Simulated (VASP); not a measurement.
Computed with revPBE GGA, VASP's PBE PAW potentials (set 64) (plane waves; VASP).

The input files of a VASP run:

**INCAR**
```
NELM = 100   ! most electronic steps
SYSTEM = AlB2
EDIFFG = -0.01
IBRION = 2   ! conjugate gradients
LASPH = .TRUE.
LREAL = .FALSE.   ! projection in real space or not
LWAVE = .FALSE.
PREC = Accurate
NSW = 30   ! most ionic steps
EDIFF = 1E-7   ! SCF stop (eV)
ALGO = Normal   ! blocked Davidson
LCHARG = .FALSE.
ENCUT = 520
ISMEAR = 1
SIGMA = 0.1   ! width (eV)
GGA = RE
ISIF = 4   ! ions and shape, fixed volume
```

### POSCAR
```
AlB2
1.0
  1.4940829445  -2.5878271059   0.0000000000
  1.4940829445   2.5878271059   0.0000000000
  0.0000000000   0.0000000000   3.2749058542
Al B
1 2
direct
  1.0000000000   0.0000000000   0.0000000000
  0.3333330000   0.6666670000   0.5000000000
  0.6666670000   0.3333330000   0.5000000000
```

File KPOINTS:
```
kpoints
0
gamma
 12 12 9
0 0 0
```

POTCAR, in this order: Al B (PBE.64 set). Program: vasp_std.

Output of the run:

File OSZICAR:
```
       N       E                     dE             d eps       ncg     rms          rms(c)
DAV:   1     0.663036550926E+01    0.66304E+01   -0.38047E+03  1624   0.866E+02
DAV:   2    -0.178338275391E+02   -0.24464E+02   -0.23582E+02  2160   0.123E+02
DAV:   3    -0.181219502858E+02   -0.28812E+00   -0.28803E+00  1928   0.160E+01
DAV:   4    -0.181229053879E+02   -0.95510E-03   -0.95642E-03  2464   0.701E-01
DAV:   5    -0.181229058831E+02   -0.49515E-06   -0.49539E-06  2064   0.134E-02    0.574E+00
DAV:   6    -0.167960968745E+02    0.13268E+01   -0.28275E+00  1768   0.990E+00    0.275E+00
DAV:   7    -0.165878073694E+02    0.20829E+00   -0.10459E+00  2000   0.602E+00    0.905E-01
DAV:   8    -0.165856135160E+02    0.21939E-02   -0.20677E-02  1720   0.147E+00    0.236E-01
DAV:   9    -0.165851223526E+02    0.49116E-03   -0.28958E-03  1984   0.334E-01    0.843E-02
DAV:  10    -0.165851285012E+02   -0.61487E-05   -0.56888E-05  2016   0.728E-02    0.336E-02
DAV:  11    -0.165851296054E+02   -0.11041E-05   -0.26587E-06  2208   0.164E-02    0.491E-03
DAV:  12    -0.165851294469E+02    0.15843E-06   -0.55088E-08  1704   0.202E-03    0.108E-03
DAV:  13    -0.165851294541E+02   -0.72052E-08   -0.60812E-08  1200   0.159E-03
   1 F= -.16585129E+02 E0= -.16585004E+02  d E =-.165851E+02
       N       E                     dE             d eps       ncg     rms          rms(c)
DAV:   1    -0.165866744471E+02   -0.15450E-02   -0.27421E-02  2168   0.146E+00    0.111E-01
DAV:   2    -0.165860734871E+02    0.60096E-03   -0.14826E-03  1992   0.268E-01    0.550E-02
DAV:   3    -0.165859675849E+02    0.10590E-03   -0.51297E-04  1960   0.140E-01    0.172E-02
DAV:   4    -0.165859637550E+02    0.38299E-05   -0.13805E-05  1856   0.328E-02    0.625E-03
DAV:   5    -0.165859633695E+02    0.38552E-06   -0.12432E-06  2008   0.755E-03    0.211E-03
DAV:   6    -0.165859633454E+02    0.24102E-07   -0.14817E-07  1432   0.277E-03
   2 F= -.16585963E+02 E0= -.16585960E+02  d E =-.833891E-03
       N       E                     dE             d eps       ncg     rms          rms(c)
DAV:   1    -0.165860624921E+02   -0.99123E-04   -0.11149E-03  2152   0.294E-01    0.218E-02
DAV:   2    -0.165860377158E+02    0.24776E-04   -0.61636E-05  1944   0.545E-02    0.105E-02
DAV:   3    -0.165860337348E+02    0.39811E-05   -0.20742E-05  1992   0.282E-02    0.326E-03
DAV:   4    -0.165860338119E+02   -0.77115E-07   -0.51659E-07  1800   0.643E-03
   3 F= -.16586034E+02 E0= -.16586040E+02  d E =-.904358E-03
```

### OUTCAR
```
------------------------ aborting loop because EDIFF is reached ----------------------------------------
  FORCE on cell =-STRESS in cart. coord.  units (eV):
  Direction    XX          YY          ZZ          XY          YZ          ZX
  --------------------------------------------------------------------------------------
  Total        0.8748331      0.8748328      0.8794269     -0.0000000      0.0000000     -0.0000000
  in kB       55.3473755     55.3473551     55.6380034     -0.0000000      0.0000000     -0.0000000
  external PRESSURE =      55.4442447 kB  Pullay stress =       0.0000000 kB
  volume of cell :       25.32
      direct lattice vectors                 reciprocal lattice vectors
     1.496918259 -2.592738001 -0.000000000     0.334019575 -0.192846327  0.000000000
     1.496918259  2.592738001  0.000000000     0.334019575  0.192846327  0.000000000
    -0.000000000  0.000000000  3.262511614    -0.000000000 -0.000000000  0.306512319
 POSITION                                       TOTAL-FORCE (eV/Angst)
 -----------------------------------------------------------------------------------
      0.00000     -0.00000      0.00000         0.000000      0.000000      0.000000
      1.49692      0.86425      1.63126        -0.000000     -0.000000      0.000000
      1.49692     -0.86425      1.63126         0.000000      0.000000     -0.000000
 -----------------------------------------------------------------------------------
    total drift:                                0.000000     -0.000000      0.000000
  FREE ENERGIE OF THE ION-ELECTRON SYSTEM (eV)
  ---------------------------------------------------
  free  energy   TOTEN  =       -16.5860338119 eV

  energy  without entropy=      -16.5860534416  energy(sigma->0) =      -16.58604036

 reached required accuracy - stopping structural energy minimisation
```
(Selected blocks of OUTCAR.)

CONTCAR:
```
AlB2
   1.00000000000000
     1.4969182590936019   -2.5927380011587622   -0.0000000000000000
     1.4969182590936019    2.5927380011587622    0.0000000000000000
    -0.0000000000000000    0.0000000000000000    3.2625116135315331
  Al              B
     1     2
Direct
     0.0000000000000000    0.0000000000000000    0.0000000000000000
     0.3333330000000032    0.6666669999999968    0.5000000000000000
     0.6666669999999968    0.3333330000000032    0.5000000000000000
```

File OUTCAR:
```
 val. band max:       10.2419509252   @ k =   0.2500   0.2500   0.4444

 cond. band min:      10.2899090381   @ k =   0.3333   0.2500   0.1111


 Fermi energy:        10.2850936208

 k-point     1 :       0.0000    0.0000    0.0000
  band No.  band energies     occupation
      1      -5.6618      2.00000
      2       5.0065      2.00000
      3       8.6594      2.00000
      4       8.6595      2.00000
      5       9.5743      2.00000
      6      13.6773      0.00000
      7      13.6774      0.00000
      8      17.2406      0.00000

 k-point     2 :       0.0833    0.0000    0.0000
  band No.  band energies     occupation
      1      -5.5307      2.00000
      2       5.1401      2.00000
      3       7.9138      2.00000
      4       8.2691      2.00000
      5       9.6820      2.00000
      6      13.5869      0.00000
      7      14.3232      0.00000
      8      17.4624      0.00000

 k-point     3 :       0.1667    0.0000    0.0000
  band No.  band energies     occupation
      1      -5.1385      2.00000
      2       5.5392      2.00000
      3       6.2284      2.00000
      4       7.4745      2.00000
      5      10.0198      2.00114
      6      13.2319      0.00000
      7      15.8663      0.00000
      8      17.7830      0.00000

 k-point     4 :       0.2500    0.0000    0.0000
  band No.  band energies     occupation
      1      -4.4882      2.00000
      2       4.2762      2.00000
      3       6.1961      2.00000
      4       6.6929      2.00000
      5      10.5607     -0.00068
      6      12.7885      0.00000
      7      15.9118      0.00000
      8      17.5706      0.00000

 k-point     5 :       0.3333    0.0000    0.0000
  band No.  band energies     occupation
      1      -3.5852      2.00000
      2       2.3470      2.00000
      3       6.0845      2.00000
      4       7.0884      2.00000
      5      11.1972     -0.00000
      6      12.5263      0.00000
      7      13.9532      0.00000
...
```

The compound is AlB2 in the AlB2 type structure. This cell is one point of a volume scan, at 0.97 of the reference volume. Symmetry was kept, so distortions that lower it aren't found. The electron count is odd and the run is not spin-polarised, which forces a metal.
